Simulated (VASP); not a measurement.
# GeBr2 (P-3m1) in VASP: a series of runs

The runs below take GeBr2 through single point, relaxation of cell and atoms, with PBEsol.

All numbers are computed with VASP 6.6.1; they aren't measurements. Logs are shortened: lines on timing, memory, paths and dates and some standing lists are left out, and cuts for length are marked.

## 1. The cell of the first run

Symmetry: P-3m1, No. 164, trigonal system. Conventional cell: a = 3.971 Å, b = 3.971 Å, c = 6.546 Å, α = 90.00°, β = 90.00°, γ = 120.00°. Within 3.7 Å of Ge (site symmetry -3m) lie 6 Br at 2.80 Å. Within 3.7 Å of Br (site symmetry 3m) lie 3 Ge at 2.80 Å.

## 2. Single point, PBEsol

Contents of INCAR:

```
PREC = Accurate
ENCUT = 520
EDIFF = 1E-6
ISMEAR = 1
SIGMA = 0.02
LREAL = F
LASPH = T
NELM = 100
ALGO = Normal
ISIF = 2
LWAVE = F
LCHARG = F
GGA = PS
NBANDS = 21
```

Contents of KPOINTS:

```
regular mesh
0
Gamma
  4 4 2
```

Contents of POSCAR:

```
GeBr2
1.0
    3.9712992297      0.0000000000      0.0000000000
   -1.9856496149      3.4392460190      0.0000000000
    0.0000000000      0.0000000000      6.5460484863
Ge Br
1 2
Direct
    0.0000000000      0.0000000000      0.0000000000
    0.3333333333      0.6666666667      0.2447931267
    0.6666666667      0.3333333333      0.7552068733
```

Potentials or basis: VASP PAW PBE potentials, release 64 (Ge_d, Br).

Started as:

```
> cat potpaw_PBE.64/Ge_d/POTCAR potpaw_PBE.64/Br/POTCAR > POTCAR
> mpirun -np 1 vasp_std > vasp.out
```

OUTCAR:

```text
PREC = Accurate
   ENCUT = 520
   EDIFF = 1E-6
   ISMEAR = 1
   LREAL = F
   LASPH = T
   NELM = 100
   ISIF = 2
   GGA = PS

 ion  position               nearest neighbor table
   1  0.000  0.000  0.000-   2 2.80   3 2.80   3 2.80   2 2.80   3 2.80   2 2.80
   2  0.333  0.667  0.245-   1 2.80   1 2.80   1 2.80
   3  0.667  0.333  0.755-   1 2.80   1 2.80   1 2.80

  LATTYP: Found a hexagonal cell.
 ALAT       =     3.9712992297
 C/A-ratio  =     1.6483392733

  Lattice vectors:

 A1 = (   3.9712992297,   0.0000000000,   0.0000000000)
 A2 = (  -1.9856496149,   3.4392460190,   0.0000000000)
 A3 = (   0.0000000000,   0.0000000000,   6.5460484863)

Analysis of symmetry for initial positions (statically):
=====================================================================
 Subroutine PRICEL returns:
 Original cell was already a primitive cell.

 Routine SETGRP: Setting up the symmetry group for a
 hexagonal supercell.

 Subroutine GETGRP returns: Found 12 space group operations
 (whereof 12 operations were pure point group operations)
 out of a pool of 24 trial point group operations.

The static configuration has the point symmetry D_3d.

Analysis of symmetry for dynamics (positions and initial velocities):
=====================================================================
 Subroutine PRICEL returns:
 Original cell was already a primitive cell.

 Routine SETGRP: Setting up the symmetry group for a
 hexagonal supercell.

 Subroutine GETGRP returns: Found 12 space group operations
 (whereof 12 operations were pure point group operations)
 out of a pool of 24 trial point group operations.

The dynamic configuration has the point symmetry D_3d.

 Subroutine INISYM returns: Found 12 space group operations
 (whereof 12 operations are pure point group operations),
 and found     1 'primitive' translations

----------------------------------------------------------------------------------------

                                     Primitive cell

  volume of cell :      89.4077

  direct lattice vectors                    reciprocal lattice vectors
     3.971299230  0.000000000  0.000000000     0.251806762  0.145380702  0.000000000
    -1.985649615  3.439246019  0.000000000     0.000000000  0.290761404  0.000000000
     0.000000000  0.000000000  6.546048486     0.000000000  0.000000000  0.152763916

  length of vectors
     3.971299230  3.971299230  6.546048486     0.290761404  0.290761404  0.152763916

  position of ions in fractional coordinates (direct lattice)
     0.000000000  0.000000000  0.000000000
     0.333333333  0.666666667  0.244793127
     0.666666667  0.333333333  0.755206873

  ion indices of the primitive-cell ions
   primitive index   ion index
                 1           1
                 2           2
                 3           3

----------------------------------------------------------------------------------------

 KPOINTS: regular mesh

Automatic generation of k-mesh.
 Grid dimensions read from file:
 generate k-points for:    4    4    2

 Generating k-lattice:

  Cartesian coordinates                     Fractional coordinates (reciprocal lattice)
     0.062951691  0.036345175  0.000000000     0.250000000  0.000000000  0.000000000
     0.000000000  0.072690351  0.000000000     0.000000000  0.250000000  0.000000000
     0.000000000  0.000000000  0.076381958     0.000000000  0.000000000  0.500000000

  Length of vectors
     0.072690351  0.072690351  0.076381958

  Shift w.r.t. Gamma in fractional coordinates (k-lattice)
     0.000000000  0.000000000  0.000000000

 Subroutine IBZKPT returns following result:
 ===========================================

 Found      8 irreducible k-points:

 Following reciprocal coordinates:
            Coordinates               Weight
  0.000000  0.000000  0.000000      1.000000
  0.250000  0.000000  0.000000      6.000000
  0.500000  0.000000  0.000000      3.000000
  0.250000  0.250000  0.000000      6.000000
  0.000000  0.000000  0.500000      1.000000
  0.250000  0.000000  0.500000      6.000000
  0.500000  0.000000  0.500000      3.000000
  0.250000  0.250000  0.500000      6.000000
   k-points           NKPTS =      8   k-points in BZ     NKDIM =      8   number of bands    NBANDS=     21
   number of dos      NEDOS =    301   number of ions     NIONS =      3
   total plane-waves  NPLWV =  45000
   dimension x,y,z NGX =    30 NGY =   30 NGZ =   50
   dimension x,y,z NGXF=    60 NGYF=   60 NGZF=  100
   ions per type =               1   2
   NGX,Y,Z   is equivalent  to a cutoff of  12.56, 12.56, 12.70 a.u.
   NGXF,Y,Z  is equivalent  to a cutoff of  25.12, 25.12, 25.40 a.u.
 SYSTEM =  unknown system
   PREC   = accura    normal or accurate (medium, high low for compatibility)
   ISTART =      0    job   : 0-new  1-cont  2-samecut
   ICHARG =      2    charge: 1-file 2-atom 10-const
   ISPIN  =      1    spin polarized calculation?
   LNONCOLLINEAR =      F non collinear calculations
   LSORBIT =      F    spin-orbit coupling
   LASPH  =      T    aspherical Exc in radial PAW
   ENCUT  =  520.0 eV  38.22 Ry    6.18 a.u.   7.38  7.38 12.17*2*pi/ulx,y,z
   NELM   =    100;   NELMIN=  2; NELMDL= -5     # of ELM steps
   EDIFF  = 0.1E-05   stopping-criterion for ELM
   LREAL  =      F    real-space projection
   EDIFFG = 0.1E-04   stopping-criterion for IOM
   NSW    =      0    number of steps for IOM
   IBRION =     -1    ionic relax: 0-MD 1-quasi-New 2-CG
   NFREE  =      0    steps in history (QN), initial steepest desc. (CG)
   ISIF   =      2    stress and relaxation
   ISYM   =      2    0-nonsym 1-usesym 2-fastsym
   POTIM  = 0.5000    time-step for ionic-motion
   TEBEG  =    0.0;   TEEND  =   0.0 temperature during run
   PSTRESS=    0.0 pullay stress
   NELECT =      28.0000    total number of electrons
   NUPDOWN=      -1.0000    fix difference up-down
   EMIN   =  10.00;   EMAX   =-10.00  energy-range for DOS
   EFERMI =   0.00;   METHOD = LEGACY
   ISMEAR =     1;   SIGMA  =   0.02  broadening in eV -4-tet -1-fermi 0-gaus
   EFERMI_NEDOS =   21; number of points for ismear=-14 and -15
   IALGO  =     38    algorithm
   IMIX   =      4    mixing-type and parameters
     AMIX     =   0.40;   BMIX     =  1.00
     AMIX_MAG =   1.60;   BMIX_MAG =  1.00
  volume/ion in A,a.u.               =      29.80       201.12
  Fermi-wavevector in a.u.,A,eV,Ry     =   1.111738  2.100880 16.816278  1.235962
  Thomas-Fermi vector in A             =   2.248305
   LORBIT       =      0    0 simple, 1 ext, 2 COOP (PROOUT), +10 PAW based schemes
   GGA     = PS    functional components
   LHFCALC =     F    Hartree Fock is set to
   AEXX    =    0.0000 exact exchange contribution
   IVDW    =     0    specifies the selected vdW correction
   LEPSILON=     F    determine dielectric tensor
   LRPA    =     F    only Hartree local field effects (RPA)
 non-spin polarized calculation
 Methfessel and Paxton  Order N= 1 SIGMA  =   0.02
  energy-cutoff  :      520.00
  volume of cell :       89.41
 maximum number of plane-waves:      2436
 NGX is ok and might be reduce to    30
   NGX = 15   NGY = 15   NGZ = 25

 number of electron      28.0000019 magnetization

 Free energy of the ion-electron system (eV)
  ---------------------------------------------------
  ext. energy  EPLUGINS =         0.00000000
  ---------------------------------------------------
  free energy    TOTEN  =       -10.30119532 eV

  energy without entropy =      -10.30144965  energy(sigma->0) =      -10.30128010

 E-fermi :   0.9699     XC(G=0):  -8.6395

 val. band max:        0.9534447455   @ k =   0.2500   0.2500   0.5000
 cond. band min:       3.1222050924   @ k =   0.0000   0.0000   0.5000
 fundamental gap:      2.1687603469
 Fermi energy:         0.9698685195

 k-point     1 :       0.0000    0.0000    0.0000
  band No.  band energies     occupation
      1     -22.9100      2.00000
      2     -22.9100      2.00000
      3     -22.9094      2.00000
      4     -22.9052      2.00000
      5     -22.9052      2.00000
      6     -13.7653      2.00000
[... 13 lines left out ...]
     20      10.0402      0.00000
     21      10.0402      0.00000

 k-point     2 :       0.2500    0.0000    0.0000
  band No.  band energies     occupation
      1     -22.9132      2.00000
      2     -22.9094      2.00000
      3     -22.9080      2.00000
      4     -22.9053      2.00000
      5     -22.9033      2.00000
      6     -13.4794      2.00000
[... 13 lines left out ...]
     20       9.5415      0.00000
     21      11.0001      0.00000

 k-point     3 :       0.5000    0.0000    0.0000
  band No.  band energies     occupation
      1     -22.9164      2.00000
      2     -22.9094      2.00000
      3     -22.9080      2.00000
      4     -22.9041      2.00000
      5     -22.9008      2.00000
      6     -13.0821      2.00000
[... 13 lines left out ...]
     20      10.8878      0.00000
     21      12.4640      0.00000

 k-point     4 :       0.2500    0.2500    0.0000
  band No.  band energies     occupation
      1     -22.9143      2.00000
      2     -22.9110      2.00000
      3     -22.9065      2.00000
      4     -22.9049      2.00000
      5     -22.9020      2.00000
      6     -13.1086      2.00000
[... 13 lines left out ...]
     20       9.7430      0.00000
     21      11.7520      0.00000

 k-point     5 :       0.0000    0.0000    0.5000
  band No.  band energies     occupation
      1     -22.9100      2.00000
      2     -22.9100      2.00000
      3     -22.9094      2.00000
      4     -22.9052      2.00000
      5     -22.9052      2.00000
      6     -13.6679      2.00000
[... 13 lines left out ...]
     20       9.7012      0.00000
     21       9.7012      0.00000

 k-point     6 :       0.2500    0.0000    0.5000
  band No.  band energies     occupation
      1     -22.9132      2.00000
      2     -22.9094      2.00000
      3     -22.9080      2.00000
      4     -22.9053      2.00000
      5     -22.9033      2.00000
      6     -13.3988      2.00000
[... 13 lines left out ...]
     20       9.7686      0.00000
     21      11.0078      0.00000

 k-point     7 :       0.5000    0.0000    0.5000
  band No.  band energies     occupation
      1     -22.9164      2.00000
      2     -22.9094      2.00000
      3     -22.9079      2.00000
      4     -22.9041      2.00000
      5     -22.9008      2.00000
      6     -13.0437      2.00000
[... 13 lines left out ...]
     20      10.2301      0.00000
     21      11.1518      0.00000

 k-point     8 :       0.2500    0.2500    0.5000
  band No.  band energies     occupation
      1     -22.9143      2.00000
      2     -22.9110      2.00000
      3     -22.9065      2.00000
      4     -22.9049      2.00000
      5     -22.9020      2.00000
      6     -13.0671      2.00000
[... 13 lines left out ...]
     20       9.6142      0.00000
     21      10.2147      0.00000

------------------------ aborting loop because EDIFF is reached ----------------------------------------

  FORCE on cell =-STRESS in cart. coord.  units (eV):
  Direction    XX          YY          ZZ          XY          YZ          ZX
  --------------------------------------------------------------------------------------
  -------------------------------------------------------------------------------------
  Total        0.0273253      0.0273253     -0.0113616     -0.0000000      0.0000000      0.0000000
  in kB        0.4896666      0.4896666     -0.2035992     -0.0000000      0.0000000      0.0000000
  external PRESSURE =       0.2585780 kB  Pullay stress =       0.0000000 kB

 VOLUME and BASIS-vectors are now :
 -----------------------------------------------------------------------------
  energy-cutoff  :      520.00
  volume of cell :       89.41
      direct lattice vectors                 reciprocal lattice vectors
     3.971299230  0.000000000  0.000000000     0.251806762  0.145380702  0.000000000
    -1.985649615  3.439246019  0.000000000     0.000000000  0.290761404  0.000000000
     0.000000000  0.000000000  6.546048486     0.000000000  0.000000000  0.152763916

 POSITION                                       TOTAL-FORCE (eV/Angst)
 -----------------------------------------------------------------------------------
      0.00000      0.00000      0.00000         0.000000      0.000000      0.000000
     -0.00000      2.29283      1.60243         0.000000     -0.000000      0.001897
      1.98565      1.14642      4.94362        -0.000000      0.000000     -0.001897
 -----------------------------------------------------------------------------------
    total drift:                               -0.000000     -0.000000      0.000000

  FREE ENERGIE OF THE ION-ELECTRON SYSTEM (eV)
  ---------------------------------------------------
  free  energy   TOTEN  =       -10.3011953244 eV

  energy  without entropy=      -10.3014496505  energy(sigma->0) =      -10.30128010
```

Run time: 20 s. Hardware: 1 thread of Intel Xeon Platinum 8488C (Sapphire Rapids), shared host; peak memory 0.2 GiB.

Results:

```yaml
Free_energy: -10.3012 eV
Pressure: 0.0 GPa
Band_gap_on_the_k_mesh: 2.17 eV (least direct gap 2.18 eV)
```

Caveat: the k points lie up to 0.48 Å⁻¹ apart; the PAW data sets were made with another functional, which shifts forces and pressure a little; this functional lacks dispersion, which binds layers or chains, so the pressure and a relaxed spacing across them are unreliable. A k mesh can miss the band edges.

## 3. Relaxation of cell and atoms, PBEsol

This run uses another cell than the first one, of 32.54 Å³/atom.

Contents of INCAR:

```
SYSTEM = GeBr2
PREC = Accurate
ENCUT = 600
EDIFF = 1E-7
ISMEAR = 1
SIGMA = 0.02
LREAL = .FALSE.
LASPH = .TRUE.
NELM = 100
ALGO = Normal
ISIF = 3
LWAVE = .FALSE.
LCHARG = .FALSE.
GGA = PS
IBRION = 2
NSW = 60
EDIFFG = -0.02
```

Contents of KPOINTS:

```
Automatic mesh
0
G
  4 4 2
  0 0 0
```

Contents of POSCAR:

```
GeBr2
1.0
    4.1300000000      0.0000000000      0.0000000000
   -2.0650000000      3.5766849176      0.0000000000
    0.0000000000      0.0000000000      6.6080000000
Ge Br
1 2
Direct
    0.0000000000      0.0000000000      0.0000000000
    0.3333333333      0.6666666667      0.2500000000
    0.6666666667      0.3333333333      0.7500000000
```

Potentials or basis: VASP PAW PBE potentials, release 64 (Ge_d, Br).

Started as:

```
> cat potpaw_PBE.64/Ge_d/POTCAR potpaw_PBE.64/Br/POTCAR > POTCAR
> mpirun -np 1 vasp_std > vasp.out
```

Run time: 2 min. Hardware: 1 thread of Intel Xeon Platinum 8488C (Sapphire Rapids), shared host; peak memory 0.26 GiB.

Results (log left out):

```
Free energy                           : -10.3022 eV
Relaxed volume                        : 29.61 Å³/atom
Relaxed cell                          : a = 3.978 Å, b = 3.978 Å, c = 6.480 Å, α = 90.00°, β = 90.00°, γ = 120.00°
Space group after relaxing (to 0.1 Å) : P-3m1 (No. 164)
Energy gained by relaxing             : 36.5 meV/atom
Ionic steps                           : 6
Pressure after relaxing               : -0.1 GPa
Largest force after relaxing          : 0.012 eV/Å
Band gap on the k mesh                : 2.15 eV
```

Forces in eV/Å, atoms in the order of the input:
```
Ge   0.000  0.000  0.000
Br   0.000  0.000 -0.012
Br   0.000  0.000  0.012
```

Step by step:
| step | energy change (eV) | largest force (eV/Å) | pressure (GPa) | volume (Å³) |
| --- | --- | --- | --- | --- |
| 1 | 0.0000 | 0.5203 | -3.20 | 97.61 |
| 2 | -0.1082 | 0.0486 | 0.08 | 88.72 |
| 3 | -0.1083 | 0.0326 | -0.01 | 88.92 |
| 4 | -0.1083 | 0.0196 | -0.08 | 89.09 |
| 5 | -0.1088 | 0.0112 | -0.08 | 89.02 |
| 6 | -0.1095 | 0.0122 | -0.07 | 88.82 |

Final structure:
```
Ge Br
1.0
     3.97846    0.00000    0.00000
    -1.98923    3.44545    0.00000
     0.00000    0.00000    6.47952
Ge Br
1 2
Direct
  0.00000 0.00000 0.00000
  0.33333 0.66667 0.24719
  0.66667 0.33333 0.75281
```

Levels at points of the mesh, in eV from the valence-band top:
```tsv
k point	band 12	band 13	band 14	band 15	band 16	band 17
(0.00, 0.00, 0.00)	-1.39	-1.26	-1.02	2.40	3.58	3.58
(0.50, 0.00, 0.00)	-1.87	-1.37	-0.53	3.06	4.17	5.00
(0.00, 0.00, 0.50)	-1.30	-1.30	0.00	2.15	3.47	3.47
(0.50, 0.00, 0.50)	-1.67	-1.57	-0.81	3.42	4.17	4.45
```

Caveat: the k points lie up to 0.48 Å⁻¹ apart in the final cell; the PAW data sets were made with another functional, which shifts forces and pressure a little; this functional lacks dispersion, which binds layers or chains, so the pressure and a relaxed spacing across them are unreliable. A k mesh can miss the band edges.
